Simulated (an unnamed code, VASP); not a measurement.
# AlGaAs2 (CuAu-ordered zincblende type (invented)): VASP beside the unnamed code

Wanted: the spread between two codes on one cell, functional and k mesh. The cell is generated by rule, not measured, and may not be a known phase. Of the first pair: The cell is taken from a series of runs on this material, whose earlier steps may have relaxed, scaled, displaced or heated it; both programs get it as it stands.

Program: the unnamed code. Level of theory: plane waves, with VASP 6.6.1 beside it; PBEsol. Results are calculated unless marked as measured.

## Step 1: The structure

The structure is tetragonal, space group P-4m2 (No. 115). Conventional cell: a = 4.009 Å, b = 4.009 Å, c = 5.662 Å, α = 90.00°, β = 90.00°, γ = 90.00°. Al has 4 As at 2.45 Å nearest. Ga has 4 As at 2.45 Å nearest. As has 2 Al at 2.45 Å and 2 Ga at 2.45 Å nearest. Farther neighbours are not listed.

Coordinates:

```cif
data_structure
_symmetry_space_group_name_H-M 'P-4m2'
_symmetry_Int_Tables_number 115
_cell_length_a 4.0095
_cell_length_b 4.0095
_cell_length_c 5.6621
_cell_angle_alpha 90.000
_cell_angle_beta 90.000
_cell_angle_gamma 90.000
_cell_volume 91.02
loop_
_atom_site_label
_atom_site_type_symbol
_atom_site_symmetry_multiplicity
_atom_site_Wyckoff_symbol
_atom_site_fract_x
_atom_site_fract_y
_atom_site_fract_z
_atom_site_occupancy
Al1 Al 1 a 0.00000 0.00000 0.00000 1
Ga1 Ga 1 c 0.50000 0.50000 0.50000 1
As1 As 2 g 0.00000 0.50000 0.24982 1
```

## Step 2: VASP: relaxation of cell and atoms, PBEsol, pair 1

The relaxed volume is the usual yardstick between codes: in a stiff, nearly cubic crystal its relative difference is about their pressure difference at one cell divided by the bulk modulus.

Lines of VASP's logs that name or quote its potential files are left out.

The input, INCAR:

```
SYSTEM = AlGaAs2
PREC = Accurate
ENCUT = 500
EDIFF = 1E-07
NELM = 120
ISMEAR = 0
SIGMA = 0.01
LREAL = .FALSE.
ALGO = Normal
GGA = PS
NBANDS = 19
LORBIT = 11
LWAVE = .FALSE.
LCHARG = .FALSE.
ISIF = 3
IBRION = 2
NSW = 80
EDIFFG = -0.005
LASPH = .TRUE.
GGA_COMPAT = .FALSE.
NELMIN = 4
EFERMI = MIDGAP
```

The input, POSCAR:

```
AlGaAs2
1.0
    4.0094910000      0.0000000000      0.0000000000
    0.0000000000      4.0094910000      0.0000000000
    0.0000000000      0.0000000000      5.6621460000
Al Ga As
1 1 2
Direct
    0.0000000000      0.0000000000      0.0000000000
    0.5000000000      0.5000000000      0.5000000000
    0.0000000000      0.5000000000      0.2498195914
    0.5000000000      0.0000000000      0.7501804086
```

The input, KPOINTS:

```
Automatic mesh
0
Gamma
8 8 6
0 0 0
```

PAW data sets: Al, Ga_d and As (PBE family, release 64).

Run with:

```bash
$ mpirun -np 1 vasp_std
```

Numbers of over 12 decimals in the logs are rounded to 6 here.

What it wrote:

```text
[banner, memory and clock lines left out]
running    1 mpi-ranks, on    1 nodes
 distrk:  each k-point on    1 cores,    1 groups
 distr:  one band on    1 cores,    1 groups

 POSCAR found type information on POSCAR AlGaAs
 POSCAR found :  3 types and       4 ions
|                                                                             |
|               ----> ADVICE to this user running VASP <----                  |
|                                                                             |
|     You enforced a specific xc type in the INCAR file but a different       |
|     [... a line on the potential file left out ...]
|     I HOPE YOU KNOW WHAT YOU ARE DOING!                                     |
|                                                                             |

 LDA part: xc-table for (Slater+PW92), standard interpolation
 POSCAR, INCAR and KPOINTS ok, starting setup
 FFT: planning ... GRIDC
 FFT: planning ... GRID_SOFT
 FFT: planning ... GRID
 WAVECAR not read
 entering main loop
       N       E                     dE             d eps       ncg     rms          rms(c)
DAV:   1     0.138620825538E+03    0.13862E+03   -0.11267E+04  2295   0.145E+03
DAV:   2    -0.482641174104E+01   -0.14345E+03   -0.13847E+03  2569   0.324E+02
DAV:   3    -0.191725660459E+02   -0.14346E+02   -0.13975E+02  2721   0.876E+01
DAV:   4    -0.195979166018E+02   -0.42535E+00   -0.42454E+00  2893   0.152E+01
DAV:   5    -0.196063357738E+02   -0.84192E-02   -0.84158E-02  2933   0.204E+00    0.438E+00
DAV:   6    -0.192175494191E+02    0.38879E+00   -0.62304E-01  3523   0.114E+01    0.258E+00
DAV:   7    -0.191413441711E+02    0.76205E-01   -0.27892E-01  2725   0.290E+00    0.735E-01
DAV:   8    -0.191383512456E+02    0.29929E-02   -0.22104E-02  2825   0.178E+00    0.198E-01
DAV:   9    -0.191386465447E+02   -0.29530E-03   -0.19698E-03  2870   0.492E-01    0.720E-02
DAV:  10    -0.191386769946E+02   -0.30450E-04   -0.15536E-04  3286   0.107E-01    0.356E-02
DAV:  11    -0.191387265720E+02   -0.49577E-04   -0.55569E-05  2581   0.608E-02    0.701E-03
DAV:  12    -0.191387272823E+02   -0.71020E-06   -0.30750E-06  3067   0.151E-02    0.377E-03
DAV:  13    -0.191387274090E+02   -0.12671E-06   -0.83467E-07  2601   0.595E-03    0.109E-03
DAV:  14    -0.191387274199E+02   -0.10918E-07   -0.31243E-08  1577   0.196E-03
   1 F= -.19138727E+02 E0= -.19138727E+02  d E =-.191387E+02
 curvature:   0.00 expect dE= 0.000E+00 dE for cont linesearch  0.000E+00
 trial: gam= 0.00000 g(F)=  0.811E-05 g(S)=  0.614E-03 ort = 0.000E+00 (trialstep = 0.100E+01)
 search vector abs. value=  0.623E-03
 bond charge predicted
       N       E                     dE             d eps       ncg     rms          rms(c)
DAV:   1    -0.191425511001E+02   -0.38237E-02   -0.53963E-02  3175   0.352E+00    0.343E-01
DAV:   2    -0.191397017694E+02    0.28493E-02   -0.59601E-03  3105   0.139E+00    0.158E-01
DAV:   3    -0.191389711321E+02    0.73064E-03   -0.11361E-03  3269   0.492E-01    0.352E-02
DAV:   4    -0.191389041744E+02    0.66958E-04   -0.12131E-04  2891   0.128E-01    0.133E-02
DAV:   5    -0.191388945772E+02    0.95972E-05   -0.85071E-06  3075   0.321E-02    0.369E-03
DAV:   6    -0.191388944045E+02    0.17268E-06   -0.21148E-06  2992   0.215E-02    0.166E-03
DAV:   7    -0.191388944217E+02   -0.17152E-07   -0.26746E-07  1941   0.722E-03
   2 F= -.19138894E+02 E0= -.19138894E+02  d E =-.167002E-03
 trial-energy change:   -0.000167  1 .order   -0.000164   -0.000623    0.000295
 step:   0.6831(harm=  0.6785)  dis= 0.00030  next Energy=   -19.138941 (dE=-0.214E-03)
 bond charge predicted
       N       E                     dE             d eps       ncg     rms          rms(c)
DAV:   1    -0.191393042669E+02   -0.40986E-03   -0.53894E-03  3159   0.110E+00    0.109E-01
DAV:   2    -0.191390180298E+02    0.28624E-03   -0.60710E-04  3089   0.453E-01    0.500E-02
DAV:   3    -0.191389463103E+02    0.71719E-04   -0.11163E-04  3256   0.153E-01    0.113E-02
DAV:   4    -0.191389401480E+02    0.61623E-05   -0.12103E-05  2840   0.397E-02    0.422E-03
DAV:   5    -0.191389394302E+02    0.71773E-06   -0.84431E-07  3045   0.100E-02    0.114E-03
DAV:   6    -0.191389394428E+02   -0.12598E-07   -0.17828E-07  1634   0.625E-03
   3 F= -.19138939E+02 E0= -.19138939E+02  d E =-.212023E-03
 curvature:  -0.34 expect dE=-0.104E-05 dE for cont linesearch -0.207E-06
 trial: gam= 0.00000 g(F)=  0.216E-05 g(S)=  0.920E-06 ort =-0.195E-04 (trialstep = 0.937E+00)
 search vector abs. value=  0.308E-05
 reached required accuracy - stopping structural energy minimisation
```

OUTCAR, selected parts (step 2):

```text
ion  position               nearest neighbor table
   1  0.000  0.000  0.000-   3 2.45   4 2.45   3 2.45   4 2.45
   2  0.500  0.500  0.500-   3 2.45   4 2.45   4 2.45   3 2.45
   3  0.000  0.500  0.250-   1 2.45   1 2.45   2 2.45   2 2.45
   4  0.500  0.000  0.750-   1 2.45   1 2.45   2 2.45   2 2.45

  LATTYP: Found a simple tetragonal cell.
 ALAT       =     4.0094910000
 C/A-ratio  =     1.4121857363

 Subroutine GETGRP returns: Found  8 space group operations
 (whereof  8 operations were pure point group operations)

The static configuration has the point symmetry D_2d.

 Found     60 irreducible k-points:

   k-points           NKPTS =     60   k-points in BZ     NKDIM =     60   number of bands    NBANDS=     19

   dimension x,y,z NGX =    30 NGY =   30 NGZ =   42
   dimension x,y,z NGXF=    60 NGYF=   60 NGZF=   84

   ENCUT  =  500.0 eV  36.75 Ry    6.06 a.u.   7.31  7.31 10.32*2*pi/ulx,y,z

   NELECT =      26.0000    total number of electrons

 k-points in reciprocal lattice and weights: Automatic mesh
   0.00000000  0.00000000  0.00000000       0.003
   0.12500000  0.00000000  0.00000000       0.010
   0.25000000  0.00000000  0.00000000       0.010
   0.37500000  0.00000000  0.00000000       0.010
   0.50000000  0.00000000  0.00000000       0.005
   0.12500000  0.12500000  0.00000000       0.010
   0.25000000  0.12500000  0.00000000       0.021
   0.37500000  0.12500000  0.00000000       0.021
   0.50000000  0.12500000  0.00000000       0.010
[...]
0.50000000  0.37500000  0.50000000       0.010
   0.50000000  0.50000000  0.50000000       0.003

 average (electrostatic) potential at core
       1 -76.1901       2 -66.1131       3 -49.8896       4 -49.8896

 E-fermi :   4.2199

 k-point     1 :       0.0000    0.0000    0.0000
  band No.  band energies     occupation
    ...
      9       1.3010      2.00000
     10       1.3010      2.00000
     11       3.6802      2.00000
     12       3.7201      2.00000
     13       3.7201      2.00000
     14       4.7196      0.00000
     15       5.1280      0.00000
     16       5.7906      0.00000
     17       7.6865      0.00000
     18       7.6885      0.00000
    ...

 k-point     2 :       0.1250    0.0000    0.0000
  band No.  band energies     occupation
    ...
      9       0.7608      2.00000
     10       1.4025      2.00000
     11       2.5026      2.00000
     12       3.3556      2.00000
     13       3.6730      2.00000
     14       5.3074      0.00000
     15       5.7767      0.00000
     16       6.5293      0.00000
     17       7.6896      0.00000
     18       7.7956      0.00000
    ...

 k-point     3 :       0.2500    0.0000    0.0000
  band No.  band energies     occupation
    ...
      9       0.0854      2.00000
     10       0.9742      2.00000
     11       1.6953      2.00000
     12       2.5075      2.00000
     13       3.4998      2.00000
     14       5.6911      0.00000
     15       6.5313      0.00000
     16       7.8574      0.00000
     17       8.1160      0.00000
     18       8.5022      0.00000
    ...

  Total       -0.0047156     -0.0047156     -0.0056410      0.0000000      0.0000000      0.0000000
  in kB       -0.0827358     -0.0827358     -0.0989707      0.0000000      0.0000000      0.0000000
  external PRESSURE =      -0.0881474 kB  Pullay stress =       0.0000000 kB

  energy-cutoff  :      500.00
  volume of cell :       91.32
      direct lattice vectors                 reciprocal lattice vectors
     4.013824974  0.000000000  0.000000000     0.249138915  0.000000000 -0.000000000
     0.000000000  4.013824974  0.000000000     0.000000000  0.249138915  0.000000000
     0.000000000  0.000000000  5.668140202     0.000000000  0.000000000  0.176424712

 POSITION                                       TOTAL-FORCE (eV/Angst)
 -----------------------------------------------------------------------------------
      0.00000      0.00000      0.00000         0.000000     -0.000000      0.000000
      2.00691      2.00691      2.83407         0.000000      0.000000      0.000000
      0.00000      2.00691      1.41632         0.000000     -0.000000      0.004732
      2.00691      0.00000      4.25183        -0.000000     -0.000000     -0.004732
 -----------------------------------------------------------------------------------
    total drift:                                0.000000      0.000000      0.000000

  FREE ENERGIE OF THE ION-ELECTRON SYSTEM (eV)
  ---------------------------------------------------
  free  energy   TOTEN  =       -19.1389394428 eV

  energy  without entropy=      -19.1389394428  energy(sigma->0) =      -19.13893944

 reached required accuracy - stopping structural energy minimisation

 total charge
# of ion       s       p       d       tot
------------------------------------------
    1        0.405   0.369   0.000   0.774
    2        0.879   0.785   9.993  11.658
    3        1.205   1.630   0.027   2.862
    4        1.205   1.630   0.027   2.862
--------------------------------------------------
tot          3.694   4.414  10.048  18.156

[... 3 further parts left out ...]
```

The run keeps the 8 symmetry operations of its start, so it cannot find a distortion of lower symmetry.

## Step 3: unnamed code: relaxation of cell and atoms, PBEsol, pair 1

The unnamed code runs on its default PAW (the set named soft_2) files.

The same cell, functional and mesh now go to the unnamed code, which takes its cutoff from its data sets.

The input, input.yaml:

```yaml
crystal:
  lattice:
    - [4.0094913991, 0.0, 0.0]
    - [0.0, 4.0094913991, 0.0]
    - [0.0, 0.0, 5.6621462724]
  atoms:
    - { symbol: Al, position: [0.0, 0.0, 0.0] }
    - { symbol: Ga, position: [0.5, 0.5, 0.5] }
    - { symbol: As, position: [0.0, 0.5, 0.2498196109] }
    - { symbol: As, position: [0.5, 0.0, 0.7501803891] }
kpoints:
  mp_grid: { grid: [8, 8, 6] }
hamiltonian:
  xc: pbesol
scf:
  occupations: { method: fixed }
output:
  forces: true
  stress: true
  eigenvalues: true
relax:
  adjacent_minimum: "off"
  f_tol: 0.001
  max_steps: 60
  cell: { stress_tol: 0.01 }
```

Run with:

```bash
$ dft run input.yaml --threads 2 --pin off --max-ram 5120MiB --backend cpu --events-out ev --progress --plain --runs-dir out
```

What it wrote:

```text
Engine: dft, x86_64-unknown-linux-gnu
Pseudopotentials: kind: paw
Pseudopotential: Al, paw, valence charge 3, recommended cutoff 420 eV (normal), Al.paw
Pseudopotential: Ga, paw, valence charge 13, recommended cutoff 420 eV (normal), Ga.paw
Pseudopotential: As, paw, valence charge 15, recommended cutoff 420 eV (normal), As.paw
Functional definition: PBEsol
  exchange = pbesol_x
  correlation = pbesol_c
Crystal: 4 atoms, lattice volume = 91.025 Å³
Basis set: ecut = 420 eV, 1787 PW (Γ), exchange–correlation on 54×54×80 points (8 copies of the dense FFT grid, shifted against one another)
Bands: 28, of which v1, the nominal top of the filled ones, is band 23 counted from 1 (22 counted from 0)
Symmetry: 8 space group operations
Space group: P-4m2 (ITA 115), of the structure as read, at distance tolerance 4.5e-5 Å
k-points: 60 of 384 (time reversal used)
Non-local potential: Al, projectors of the file, l = 0: 2, l = 1: 2, l = 2: 1
Non-local potential: Ga, projectors of the file, l = 0: 2, l = 1: 2, l = 2: 3, l = 3: 1
Non-local potential: As, projectors of the file, l = 0: 2, l = 1: 2, l = 2: 3, l = 3: 1
PAW form: soft (Blöchl's): semilocal exchange-correlation on the pseudo side does not see the compensation charge
PAW frozen core: Al, regenerated for the run's functional, and the local potential with it (the file was generated under x = pbe(κ = 0.804, μ = 0.219515), c = pbe(β = 0.066725))
PAW frozen core: Ga, regenerated for the run's functional, and the local potential with it (the file was generated under x = pbe(κ = 0.804, μ = 0.219515), c = pbe(β = 0.066725))
PAW frozen core: As, regenerated for the run's functional, and the local potential with it (the file was generated under x = pbe(κ = 0.804, μ = 0.219515), c = pbe(β = 0.066725))
PAW one-centre angular grid: Al, 110 points (default); XC on 64 Gauss nodes
PAW one-centre angular grid: Ga, 590 points (default); XC on 64 Gauss nodes
PAW one-centre angular grid: As, 590 points (default); XC on 64 Gauss nodes
Initial density: superposition of atomic densities (neutral atoms: chi_scale 0, normalization atom), corrected by the library's trained network
Initial wavefunctions: pseudopotential atomic-orbital guess
Functional: x = pbesol(κ = 0.804, μ = 0.123457), c = pbesol(β = 0.046)
SCF iter   1: F=—  HF=-13895.289477 eV  |F-HF|=—  |Δ(HF+E_count)|=         —  Δρ=2.98e-3  dr2=1.37e-2  ethr=1.77e-3  ⟨swp⟩=5.0  Hψ=6154  notcnv=0  defer=172
preconditioner: auto → Resta (q_TF=auto, 2.435 Å⁻¹)  ε∞=3.5  [insulator: Δε(μ)=0.987 eV  Ē_g=12.523 eV  n_scr=20 (ndim 8)  ℏωp=19.8 eV  f_vac=0.037  ε∞_Penn≈3.5]
SCF iter   2: F=—  HF=-13895.284622 eV  |F-HF|=—  |Δ(HF+E_count)|=   4.86e-3  Δρ=1.61e-3  dr2=3.83e-3  ethr=2.98e-5  ⟨swp⟩=3.0  Hψ=3639  notcnv=0  defer=180
SCF iter   3: F=—  HF=-13895.284085 eV  |F-HF|=—  |Δ(HF+E_count)|=   5.38e-4  Δρ=4.94e-4  dr2=3.86e-4  ethr=8.32e-6  ⟨swp⟩=2.8  Hψ=2440  notcnv=0  defer=180
SCF iter   4: F=—  HF=-13895.284111 eV  |F-HF|=—  |Δ(HF+E_count)|=   2.58e-5  Δρ=1.84e-4  dr2=4.58e-5  ethr=8.39e-7  ⟨swp⟩=2.4  Hψ=3048  notcnv=0  defer=180
SCF iter   5: F=—  HF=-13895.284080 eV  |F-HF|=—  |Δ(HF+E_count)|=   3.07e-5  Δρ=1.12e-4  dr2=8.96e-6  ethr=9.96e-8  ⟨swp⟩=2.0  Hψ=2395  notcnv=0  defer=60
SCF iter   6: F=—  HF=-13895.284088 eV  |F-HF|=—  |Δ(HF+E_count)|=   8.60e-6  Δρ=2.24e-5  dr2=4.33e-7  ethr=1.95e-8  ⟨swp⟩=2.0  Hψ=2392  notcnv=0  defer=60
SCF iter   7: F=-13895.284089 eV  HF=-13895.284089 eV  |F-HF|=2.89e-8  |Δ(HF+E_count)|=   6.44e-7  Δρ=5.49e-6  dr2=2.12e-8  ethr=2.17e-10  ⟨swp⟩=9.7  Hψ=8739  notcnv=0
SCF 1 converged in 7 iterations: F = -13895.284089 eV  dr2 = 2.12e-8
  greatest PAW one-centre occupation: 0.999 electrons in one spin orbital (limit 2), on the As atom at site 3 (counted from 0), in its partial waves of l = 2
relax step   1: F+E_penalty+E_count = -13895.28408913 eV  Δ(F+E_penalty+E_count) = +0.000e0 eV  max|allowed force component| = 7.433e-4 eV/Å  Δτ_max = 0.0000 Å  P = +0.013 GPa  Ω = 91.025 Å³  (7 SCF iters, dr2 threshold 1.00e-7 eV, accepted)
[...]
relax step   2: F+E_penalty+E_count = -13895.28408724 eV  Δ(F+E_penalty+E_count) = +1.895e-6 eV  max|allowed force component| = 1.331e-4 eV/Å  Δτ_max = 0.0001 Å  P = +0.002 GPa  Ω = 91.040 Å³  energy of the carried Pulay correction = -2.663e-6 eV  (5 SCF iters, dr2 threshold 4.92e-10 eV, accepted)
[...]
relax step   3: F+E_penalty+E_count = -13895.28408970 eV  Δ(F+E_penalty+E_count) = -2.466e-6 eV  max|allowed force component| = 1.327e-4 eV/Å  Δτ_max = 0.0000 Å  P = +0.002 GPa  Ω = 91.040 Å³  stress off target by 1.91e-3 GPa  SCF on the basis re-selected at this cell (its energy is not comparable with the rows above)  (6 SCF iters)
basis re-selected at this cell: Δ(F+E_penalty+E_count) = -2.466e-6 eV, ΔP = +0.000 GPa vs the last step (what re-selecting the basis moved, of the pressure what is left beyond the Pulay correction that the steps carried, after the strain that the cell walked since its last selection, with what the two solves' SCF thresholds leave and, on support functions, any second-order correction that the steps lacked; it is no m [...]
SCF converged after 6 iterations
Free energy (F): -13895.284090 eV
Harris-Foulkes:  -13895.284090 eV  (|F-HF|=3.64e-12)
Internal energy: -13895.284090 eV  (E = F + TS)
E sigma→0 (E₀):  -13895.284090 eV
Fermi energy:    7.084777 eV
--- Per-component energies (eV) ---
  E_band       = -594.585489
  E_kinetic    = 345.825039
  E_local      = -6336.467363  (includes V_loc(G=0)·N_el)
  E_nonlocal   = -899.717855
  E_hartree    = 3247.851142
  E_xc         = -265.055983
  E_vxc        = -245.551380  (∫ρ·V_xc dr)
  E_paw        = -5991.246186  (= ΣΔE_a)
  E_vpaw       = 45.623914  (= ΣTr[D̂ρ^β])
  E_aug_tail   = -0.000127  (compensation charges beyond the density's cutoff)
  E_ewald      = -3999.287731
  E_core_change = 2.814974  (= ΣΔE_core)
  E_smearing   = -0.000000  (= −TS)
  E_closure    = -0.000000  (closes the sum)
  Σ components = -13895.284090   (vs F -13895.284090, Δ=0.00e0)
--- Forces (eV/Å), atoms counted from 1 ---
  atom   1  Al    -0.00000000    -0.00000000     0.00000000
  atom   2  Ga     0.00000000    -0.00000000     0.00000000
  atom   3  As     0.00000000     0.00000000    -0.00013273
  atom   4  As     0.00000000     0.00000000     0.00013273
  max |Σ_I F_I| component: 1.14e-16 eV/Å
--- Stress (GPa, compression-positive) ---
        0.001542      -0.000000       0.000000
       -0.000000       0.001542       0.000000
        0.000000       0.000000       0.001905
  P = ⅓ Tr σ = 0.0017 GPa (0.017 kbar)
--- Band table (eV; the first three rows and the last of 60) ---
  k-point 0: bands = [... 19 lower, 4.6638, 7.0445, 7.0848, 7.0848, 8.0928, 8.4967, 9.1629, 11.0651, ... 1 higher]
  k-point 1: bands = [... 19 lower, 4.7685, 6.0868, 6.8001, 6.8001, 8.4125, 9.0679, 9.5483, 10.7097, ... 1 higher]
  k-point 2: bands = [... 19 lower, 5.0738, 5.0738, 6.2005, 6.2005, 8.7211, 9.7629, 10.0243, 10.5299, ... 1 higher]
  k-point 59: bands = [... 19 lower, 3.6393, 3.8174, 4.0003, 4.0003, 11.4840, 11.4840, 11.8809, 12.4871, ... 1 higher]
--- Relaxed structure (2 steps of the walk, 2 accepted, 1 SCFs on fresh bases) ---
  F+E_penalty+E_count = -13895.28408970 eV   max|allowed force component| = 1.327e-4 eV/Å   (the final SCF, on the basis selected at the relaxed cell)
  cell:  # Å, volume = 91.0396 Å³
    - [4.009779, 0, 0]
    - [0, 4.009779, 0.0]
    - [0, 0.0, 5.662256]
  atoms:
    - { symbol: Al, position: [0, 0, 0.0] }
    - { symbol: Ga, position: [0.5, 0.5, 0.5] }
    - { symbol: As, position: [0, 0.5, 0.249831] }
    - { symbol: As, position: [0.5, 0, 0.750169] }
```

The job ended after 7.1 s (2 threads of AMD EPYC 9R45 (Zen 5), shared host; peak memory 0.5 GiB).

The column dr2 measures how far the density is from self-consistency, as an energy; F and HF (Harris–Foulkes) agree once it is small.

## Step 4: Comparison

Known differences besides the potentials themselves: fixed occupations in the unnamed code, narrow Gaussian smearing in VASP; the data sets hold 46 valence electrons in the unnamed code (on its default PAW (the set named soft_2) files) and 26 in VASP; the cutoff is 420 eV in the unnamed code and 500 eV in VASP; the unnamed code makes its cores anew for this functional, VASP keeps those of its PBE data sets; the unnamed code adds a Pulay correction to the stress that steers its cell, VASP none. Total energies have different zeros and are not compared.

The two programs side by side:

```tsv
quantity	unnamed code	VASP	difference
volume (Å³)	91.04	91.32	-0.31 %
edge a after relaxation, in the typed setting (Å)	4.010	4.014	-0.10 %
edge c after relaxation, in the typed setting (Å)	5.662	5.668	-0.10 %
```

(Continued in part 2 of 2.)

[Lines on the potential files, build, host, timing and source positions are cut from VASP's logs without a mark.]

[Logs are printed without paths, hosts, clocks, repeated set-up lines and the standing remarks that a program may print on its own settings, such as how far it seeks lower states.]

[Hosts, paths, dates, database ids (printed as entryN), source tags and the programs' standing remarks are cut or masked in the printed files.]

[VASP runs that did not converge can be left out without a line of their own.]
